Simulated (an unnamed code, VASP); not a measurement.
# WS2 (2H-WS2 bilayer, 2H (AA')) in two plane-wave programs, part 2 of 2

One calculation is typed for both programs; each brings its own data sets. How far apart do they land? Of the first pair: The structure shown is the start of the unnamed-code relaxation below; VASP solves that cell, so the two are compared at the walk's first step.

VASP 6.6.1 and the unnamed code.

So far: Starting point; the unnamed code: relaxation, PBE with D3(BJ).

## Step 3: VASP: single point, PBE with D3(BJ), start cell, pair 1

Level of this step: PBE with D3(BJ), no spin polarisation; plane waves and PAW (S, W) (VASP).

The same cell, functional, mesh and smearing now go to VASP, with its own data sets.

Lines of VASP's logs that name or quote its potential files are left out.

File INCAR:

```
SYSTEM = WS2
PREC = Accurate
ENCUT = 520
EDIFF = 1E-06
NELM = 120
ISMEAR = -1
SIGMA = 0.05
LREAL = .FALSE.
ALGO = Normal
GGA = PE
IVDW = 12
NBANDS = 24
LASPH = .TRUE.
LORBIT = 11
LWAVE = .FALSE.
LCHARG = .FALSE.
ISIF = 2
LDIPOL = .TRUE.
IDIPOL = 3
DIPOL = 0.5 0.5 0.5
LVHAR = .TRUE.
GGA_COMPAT = .FALSE.
EFERMI = MIDGAP
NELMDL = -8
KPAR = 2
```

File POSCAR:

```
WS2
1.0
    3.1800000000      0.0000000000      0.0000000000
   -1.5900000000      2.7539610000      0.0000000000
    0.0000000000      0.0000000000     50.9512400000
S W
4 2
Direct
    0.3333333333      0.6666666666      0.4023454581
    0.3333333333      0.6666666666      0.4705600884
    0.9999999999      1.0000000000      0.5294399116
    0.9999999999      1.0000000000      0.5976545419
    0.9999999999      1.0000000000      0.4364527733
    0.3333333333      0.6666666666      0.5635472267
```

File KPOINTS:

```
Automatic mesh
0
Gamma
12 12 1
0 0 0
```

The projector-augmented-wave data sets are S and W (PBE family, release 64).

Run with:

```sh
$ mpirun -np 2 vasp_std
```

Numbers of over 12 decimals in the logs are rounded to 6 here.

What it wrote:

```text
[banner, memory and clock lines left out]
running    2 mpi-ranks, on    1 nodes
 distrk:  each k-point on    1 cores,    2 groups
 distr:  one band on    1 cores,    1 groups

 POSCAR found type information on POSCAR S W
 POSCAR found :  2 types and       6 ions
 LDA part: xc-table for (Slater+PW92), standard interpolation
|                                                                             |
|           W    W    AA    RRRRR   N    N  II  N    N   GGGG   !!!           |
|           W    W   A  A   R    R  NN   N  II  NN   N  G    G  !!!           |
|           W    W  A    A  R    R  N N  N  II  N N  N  G       !!!           |
|           W WW W  AAAAAA  RRRRR   N  N N  II  N  N N  G  GGG   !            |
|           WW  WW  A    A  R   R   N   NN  II  N   NN  G    G                |
|           W    W  A    A  R    R  N    N  II  N    N   GGGG   !!!           |
|                                                                             |
|     One of the lattice vectors is very long (>50 A), but AMIN is rather     |
|     large. This can spoil convergence since charge sloshing might occur     |
|     along the long lattice vector. If problems with convergence are         |
|     observed, try to decrease AMIN to a smaller value (e.g. 0.01).          |
|     Note: This warning only applies if the self-consistency cycle is        |
|     used.                                                                   |
|                                                                             |

 POSCAR, INCAR and KPOINTS ok, starting setup
 FFT: planning ... GRIDC
 FFT: planning ... GRID_SOFT
 FFT: planning ... GRID
 WAVECAR not read
 entering main loop
       N       E                     dE             d eps       ncg     rms          rms(c)
DAV:   1     0.293043849264E+03    0.29304E+03   -0.11805E+04   920   0.109E+03
DAV:   2    -0.318337045392E+01   -0.29623E+03   -0.28465E+03  1456   0.206E+02
DAV:   3    -0.484834845097E+02   -0.45300E+02   -0.44945E+02  1176   0.956E+01
DAV:   4    -0.497929056538E+02   -0.13094E+01   -0.13018E+01  1256   0.202E+01
DAV:   5    -0.498375216853E+02   -0.44616E-01   -0.44583E-01  1304   0.345E+00
DAV:   6    -0.498388161079E+02   -0.12944E-02   -0.12937E-02  1272   0.605E-01
DAV:   7    -0.498388792493E+02   -0.63141E-04   -0.63134E-04  1376   0.117E-01
DAV:   8    -0.498388806891E+02   -0.14399E-05   -0.14398E-05  1200   0.147E-02    0.314E+01
DAV:   9    -0.472595831615E+02    0.25793E+01   -0.17769E+01  1320   0.199E+01    0.146E+01
DAV:  10    -0.469561636086E+02    0.30342E+00   -0.10397E+01  1248   0.169E+01    0.914E+00
DAV:  11    -0.464547487055E+02    0.50141E+00   -0.14963E+00  1272   0.711E+00    0.134E+00
DAV:  12    -0.464540052433E+02    0.74346E-03   -0.22202E-01  1280   0.233E+00    0.557E-01
DAV:  13    -0.464495768148E+02    0.44284E-02   -0.23897E-02  1304   0.916E-01    0.434E-01
DAV:  14    -0.464489839248E+02    0.59289E-03   -0.36352E-03  1248   0.349E-01    0.105E-01
[...]
DAV:  20    -0.464487411586E+02   -0.10801E-03   -0.11074E-05  1088   0.125E-02    0.548E-03
DAV:  21    -0.464487982147E+02   -0.57056E-04   -0.31692E-06  1024   0.753E-03    0.294E-03
DAV:  22    -0.464488309219E+02   -0.32707E-04   -0.25016E-06   880   0.484E-03    0.397E-03
DAV:  23    -0.464488608379E+02   -0.29916E-04   -0.86864E-07   840   0.283E-03    0.111E-03
DAV:  24    -0.464488736038E+02   -0.12766E-04   -0.36453E-07   744   0.184E-03    0.110E-03
DAV:  25    -0.464488820546E+02   -0.84508E-05   -0.18570E-07   720   0.132E-03    0.672E-04
DAV:  26    -0.464488857548E+02   -0.37002E-05   -0.13027E-07   664   0.105E-03    0.552E-04
DAV:  27    -0.464488867208E+02   -0.96604E-06   -0.21523E-08   560   0.614E-04
   1 F= -.48521479E+02 E0= -.48521479E+02  d E =-.684100E-06
```

OUTCAR, selected parts (step 3):

```text
ion  position               nearest neighbor table
   1  0.333  0.667  0.402-   5 2.53   5 2.53   5 2.53
   2  0.333  0.667  0.471-   5 2.53   5 2.53   5 2.53
   3  1.000  0.000  0.529-   6 2.53   6 2.53   6 2.53
   4  1.000  0.000  0.598-   6 2.53   6 2.53   6 2.53
   5  1.000  0.000  0.436-   2 2.53   2 2.53   1 2.53   1 2.53   2 2.53   1 2.53
   6  0.333  0.667  0.564-   3 2.53   3 2.53   4 2.53   4 2.53   3 2.53   4 2.53

  LATTYP: Found a hexagonal cell.
 ALAT       =     3.1800000000
 C/A-ratio  =    16.0224025157

 Subroutine GETGRP returns: Found 12 space group operations
 (whereof  6 operations were pure point group operations)

The static configuration has the point symmetry C_3v.
 The point group associated with its full space group is D_3d.

 Found     19 irreducible k-points:

   k-points           NKPTS =     19   k-points in BZ     NKDIM =     19   number of bands    NBANDS=     24

   dimension x,y,z NGX =    24 NGY =   24 NGZ =  384
   dimension x,y,z NGXF=    48 NGYF=   48 NGZF=  768

   ENCUT  =  520.0 eV  38.22 Ry    6.18 a.u.   5.91  5.91 94.74*2*pi/ulx,y,z

   NELECT =      36.0000    total number of electrons

 k-points in reciprocal lattice and weights: Automatic mesh
   0.00000000  0.00000000  0.00000000       0.007
   0.08333333  0.00000000  0.00000000       0.042
   0.16666667  0.00000000  0.00000000       0.042
   0.25000000  0.00000000  0.00000000       0.042
   0.33333333  0.00000000  0.00000000       0.042
   0.41666667 -0.00000000  0.00000000       0.042
   0.50000000  0.00000000  0.00000000       0.021
   0.08333333  0.08333333  0.00000000       0.042
   0.16666667  0.08333333  0.00000000       0.083
[...]
0.33333333  0.25000000  0.00000000       0.083
   0.33333333  0.33333333  0.00000000       0.014

 dipolmoment           0.000000      0.000000     -0.000000 electrons x Angstroem

 average (electrostatic) potential at core
       1 -94.3011       2 -94.3180       3 -94.3180       4 -94.3011       5 -48.8958
       6 -48.8958

 E-fermi :  -2.2240

 k-point     1 :       0.0000    0.0000    0.0000
  band No.  band energies     occupation
    ...
     14      -3.7955      2.00000
     15      -3.7659      2.00000
     16      -3.7659      2.00000
     17      -3.6886      2.00000
     18      -3.0754      2.00000
     19      -0.3772      0.00000
     20      -0.3772      0.00000
     21      -0.2915      0.00000
     22      -0.2915      0.00000
     23      -0.1061      0.00000
    ...

 k-point     2 :       0.0833    0.0000    0.0000
  band No.  band energies     occupation
    ...
     14      -3.9419      2.00000
     15      -3.9127      2.00000
     16      -3.8785      2.00000
     17      -3.6589      2.00000
     18      -3.1501      2.00000
     19      -0.6336      0.00000
     20      -0.5875      0.00000
     21      -0.4614      0.00000
     22      -0.3656      0.00000
     23      -0.2236      0.00000
    ...

 k-point     3 :       0.1667    0.0000    0.0000
  band No.  band energies     occupation
    ...
     14      -4.3499      2.00000
     15      -4.3336      2.00000
     16      -4.1852      2.00000
     17      -3.6867      2.00000
     18      -3.4434      2.00000
     19      -1.1751      0.00000
     20      -0.9208      0.00000
     21      -0.6259      0.00000
     22      -0.5182      0.00000
     23      -0.3089      0.00000
    ...

 Edisp (eV)   -2.07259

  Total      -7.71443    -7.71443   -19.54877     0.00000     0.00000    -0.00000
  in kB     -27.69967   -27.69967   -70.19243     0.00000     0.00000    -0.00000
  external pressure =      -41.86 kB  Pullay stress =        0.00 kB

  energy-cutoff  :      520.00
  volume of cell :      446.21
      direct lattice vectors                 reciprocal lattice vectors
     3.180000000  0.000000000  0.000000000     0.314465409  0.181556674  0.000000000
    -1.590000000  2.753961000  0.000000000     0.000000000  0.363113348  0.000000000
     0.000000000  0.000000000 50.951240000     0.000000000  0.000000000  0.019626608

 POSITION                                       TOTAL-FORCE (eV/Angst)
 -----------------------------------------------------------------------------------
     -0.00000      1.83597     20.50000        -0.000000     -0.000000      2.771901
     -0.00000      1.83597     23.97562         0.000000      0.000000     -2.736049
      3.18000      0.00000     26.97562        -0.000000     -0.000000      2.736049
      3.18000      0.00000     30.45124         0.000000      0.000000     -2.771901
      3.18000      0.00000     22.23781        -0.000000     -0.000000      0.019637
     -0.00000      1.83597     28.71343         0.000000      0.000000     -0.019637
 -----------------------------------------------------------------------------------
    total drift:                                0.000000      0.000000     -0.000000

  FREE ENERGIE OF THE ION-ELECTRON SYSTEM (eV)
  ---------------------------------------------------
  free  energy   TOTEN  =       -48.5214794570 eV

  energy  without entropy=      -48.5214787729  energy(sigma->0) =      -48.52147911

 vacuum level on the upper side and lower side of the slab         2.712         2.712

 total charge
# of ion       s       p       d       tot
------------------------------------------
    1        1.365   2.285   0.000   3.649
    2        1.366   2.283   0.000   3.650
    3        1.366   2.283   0.000   3.650
    4        1.365   2.285   0.000   3.649
    5        0.510   0.590   3.985   5.084
    6        0.510   0.590   3.985   5.084
--------------------------------------------------
tot          6.482  10.316   7.969  24.767

[... 3 further parts left out ...]
```

## Step 4: Differences

Known differences besides the potentials themselves: the unnamed code cuts the interaction across the vacuum, VASP repeats the sheet with a dipole correction (LDIPOL); the data sets hold 52 valence electrons in the unnamed code (on its default PAW (the set named soft_2) files) and 36 in VASP; the cutoff is 420 eV in the unnamed code and 520 eV in VASP. Total energies have different zeros and are not compared.

Forces (eV/Å; atoms numbered as in POSCAR):

```
atom       unnamed x, y, z          VASP x, y, z
  S1   0.000, 0.000, 2.684   0.000, 0.000, 2.772
  S2  0.000, 0.000, -2.649  0.000, 0.000, -2.736
  S3   0.000, 0.000, 2.649   0.000, 0.000, 2.736
  S4  0.000, 0.000, -2.684  0.000, 0.000, -2.772
  W5   0.000, 0.000, 0.020   0.000, 0.000, 0.020
  W6  0.000, 0.000, -0.020  0.000, 0.000, -0.020
```

The forces differ by 41 meV/Å r.m.s., which is 3.2 % of the r.m.s. force of 1.298 eV/Å (both taken over all components). Where the cell holds vacuum, a pressure given here is an average over it and none of the material.

## Step 5: Other set-ups

Further runs change the set-up of one program: the unnamed code's method, potentials or start, or VASP's data sets, cutoff or form of LDA. The table gives that difference for each run.

```
                                                      run  r.m.s. force difference (meV/Å)
                                                 as above                               41
VASP with the data sets S and W_sv and a cutoff of 400 eV                              1.5
```

## Step 6: unnamed code: relaxation, PBE with D3(BJ)

This run makes the geometry at which the two programs are then compared.

The structure compared here is the end of the unnamed-code relaxation.

This is the run of step 2 again, met here at its other cell.

## Step 7: VASP: single point, PBE with D3(BJ), relaxed cell, pair 2

The same cell, functional, mesh and smearing now go to VASP, with its own data sets.

INCAR is that of step 3.

File POSCAR:

```
WS2
1.0
    3.1567944301      0.0000000000      0.0000000000
   -1.5783972151      2.7338641710      0.0000000000
    0.0000000000      0.0000000000     50.9512404664
S W
4 2
Direct
    0.3333333333      0.6666666666      0.4093804374
    0.3333333333      0.6666666666      0.4712265268
    0.9999999999      1.0000000000      0.5287734732
    0.9999999999      1.0000000000      0.5906195626
    0.9999999999      1.0000000000      0.4403223304
    0.3333333333      0.6666666666      0.5596776696
```

KPOINTS is that of step 3.

Run with:

```sh
$ mpirun -np 2 vasp_std
```

What it wrote:

```text
[banner, memory and clock lines left out]
running    2 mpi-ranks, on    1 nodes
[...]
LDA part: xc-table for (Slater+PW92), standard interpolation
 [... a notice as in an earlier step ...]

 POSCAR, INCAR and KPOINTS ok, starting setup
[...]
entering main loop
       N       E                     dE             d eps       ncg     rms          rms(c)
DAV:   1     0.306197259069E+03    0.30620E+03   -0.11952E+04   920   0.109E+03
DAV:   2    -0.368620472913E+01   -0.30988E+03   -0.29683E+03  1472   0.211E+02
DAV:   3    -0.489886443452E+02   -0.45302E+02   -0.45070E+02  1160   0.977E+01
DAV:   4    -0.501923884658E+02   -0.12037E+01   -0.11975E+01  1320   0.198E+01
[...]
DAV:  16    -0.473676095729E+02    0.63741E-05   -0.50927E-05  1280   0.404E-02    0.496E-02
DAV:  17    -0.473677018746E+02   -0.92302E-04   -0.11812E-04  1104   0.447E-02    0.348E-02
DAV:  18    -0.473677023567E+02   -0.48205E-06   -0.96567E-06  1336   0.186E-02
   1 F= -.49584628E+02 E0= -.49584627E+02  d E =-.679409E-07
```

Parts of OUTCAR (step 7):

```text
 Edisp (eV)   -2.21693

  Total      -0.47917    -0.47917    -0.36764     0.00000    -0.00000     0.00000
  in kB      -1.74590    -1.74590    -1.33954     0.00000    -0.00000     0.00000
  external pressure =       -1.61 kB  Pullay stress =        0.00 kB

 POSITION                                       TOTAL-FORCE (eV/Angst)
 -----------------------------------------------------------------------------------
     -0.00000      1.82258     20.85844        -0.000000     -0.000000      0.057410
     -0.00000      1.82258     24.00958         0.000000     -0.000000     -0.057196
      3.15679      0.00000     26.94166        -0.000000      0.000000      0.057196
      3.15679      0.00000     30.09280         0.000000      0.000000     -0.057410
      3.15679      0.00000     22.43497         0.000000     -0.000000     -0.002348
     -0.00000      1.82258     28.51627        -0.000000     -0.000000      0.002348
 -----------------------------------------------------------------------------------
    total drift:                                0.000000      0.000000     -0.000000

  FREE ENERGIE OF THE ION-ELECTRON SYSTEM (eV)
  ---------------------------------------------------
  free  energy   TOTEN  =       -49.5846275287 eV

  energy  without entropy=      -49.5846274608  energy(sigma->0) =      -49.58462749

[... 1 part as in an earlier step ...]

[... 2 further parts left out ...]
[key lines of the parts left out:]
E-fermi :  -1.9007
```

## Step 8: Side by side

What differs besides the data sets and the points named for the pairs above, as far as they apply: the data sets hold 52 valence electrons in the unnamed code (on its default PAW (the set named soft_2) files) and 36 in VASP. Total energies have different zeros and are not compared.

Both answers:

```
              quantity  unnamed  VASP  difference
gap on the k mesh (eV)   1.352  1.370      -0.018
```

Forces (eV/Å; atoms numbered as in POSCAR):

```
atom       unnamed x, y, z          VASP x, y, z
  S1   0.000, 0.000, 0.001   0.000, 0.000, 0.057
  S2  0.000, 0.000, -0.001  0.000, 0.000, -0.057
  S3   0.000, 0.000, 0.001   0.000, 0.000, 0.057
  S4  0.000, 0.000, -0.001  0.000, 0.000, -0.057
  W5  0.000, 0.000, -0.001  0.000, 0.000, -0.002
  W6   0.000, 0.000, 0.001   0.000, 0.000, 0.002
```

The forces differ by 27 meV/Å r.m.s., where the r.m.s. force is 0.001 eV/Å in the unnamed code and 0.027 eV/Å in VASP: the atoms lie near their places of rest in the unnamed code, so a percentage would say little (all taken over all components). A gap on the mesh is an upper bound, since the band edges may lie between its points; neither run holds spin-orbit coupling, which can move the band edges of a compound of W. Where the cell holds vacuum, a pressure given here is an average over it and none of the material.

## Step 9: Summary of results

```yaml
r_m_s_force_difference_single_point_pbe_with_d3_bj_start_cell_pair_1: 3.2 % of the r.m.s. force
r_m_s_force_difference_single_point_pbe_with_d3_bj_relaxed_cell_pair_2: 27 meV/Å
```

What this shows: The r.m.s. force difference is 27 meV/Å (single point, PBE with D3(BJ), relaxed cell, pair 2), beyond the 12 meV/Å picked in this series as the mark of a large difference. The data sets hold unlike numbers of valence electrons (52 in the unnamed code and 36 in VASP), so part of the differences may come from the potentials. Single point, PBE with D3(BJ), start cell, pair 1, VASP with the data sets S and W_sv and a cutoff of 400 eV: r.m.s. force difference goes from 41 to 1.5 meV/Å. What causes the difference of the single point, PBE with D3(BJ), relaxed cell, pair 2 pair stays open here. How closely two codes agree says nothing of how well the functional describes the real material.

[Lines on the potential files, build, host, timing and source positions are cut from VASP's logs without a mark.]

[Logs are printed without paths, hosts, clocks, repeated set-up lines and the standing remarks that a program may print on its own settings, such as how far it seeks lower states.]

[Hosts, paths, dates, database ids (printed as entryN), source tags and the programs' standing remarks are cut or masked in the printed files.]

[VASP runs that did not converge can be left out without a line of their own.]
